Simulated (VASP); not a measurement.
**GeSe (space group Fm-3m): computed properties**

Computed with LDA (Ceperley-Alder, Perdew-Zunger), VASP's LDA PAW potentials (set 64) (plane waves; VASP 6.6.1).

```json
{
 "space_group": "Fm-3m (225)",
 "cell": "a = b = c = 5.516 Å, α = β = γ = 90.00°",
 "volume_per_atom": "20.97 Å^3/atom",
 "band gap (over mesh and band path)": "0.10 eV",
 "smallest direct gap (over mesh and band path)": "0.12 eV",
 "hill_bulk_modulus": "72.3 GPa",
 "hill_shear_modulus": "49.4 GPa",
 "Poisson's ratio": "0.221",
 "band_edge_character_without_spin_orbit_coupling": "indirect, L to L-W at 0.07",
 "band_gap_with_spin_orbit_coupling": "0.29 eV",
 "density": "6.00 g/cm³",
 "optical Γ-point spectrum": "67i (×3) cm⁻¹",
 "C11": "195 GPa",
 "C12": "10.9 GPa",
 "C44": "31.7 GPa"
}
```

```cif
data_Ge4Se4
_chemical_formula_sum 'Ge4 Se4'
_space_group_name_H-M_alt 'Fm-3m'
_space_group_IT_number 225
_space_group_name_Hall '-F 4 2 3'
_cell_length_a 5.51559
_cell_length_b 5.51559
_cell_length_c 5.51559
_cell_angle_alpha 90.000
_cell_angle_beta 90.000
_cell_angle_gamma 90.000
loop_
_atom_site_label
_atom_site_type_symbol
_atom_site_symmetry_multiplicity
_atom_site_Wyckoff_symbol
_atom_site_fract_x
_atom_site_fract_y
_atom_site_fract_z
_atom_site_occupancy
Ge1 Ge 4 a 0.00000 0.00000 0.00000 1
Se1 Se 4 b 0.50000 0.50000 0.50000 1
```
(The calculation used a cell of 2 atoms; values per cell refer to that cell.)

The structure comes from a computed database's GeSe entry (Fm-3m); how it stands against other phases isn't given here. It was relaxed first, which changed the volume by -5 %. Symmetry was kept in the relaxation. The imaginary optical modes at Γ show that this cubic structure is a saddle point at this level, unstable to a shift of the Ge and Se sublattices against each other; all values are for the undistorted structure.
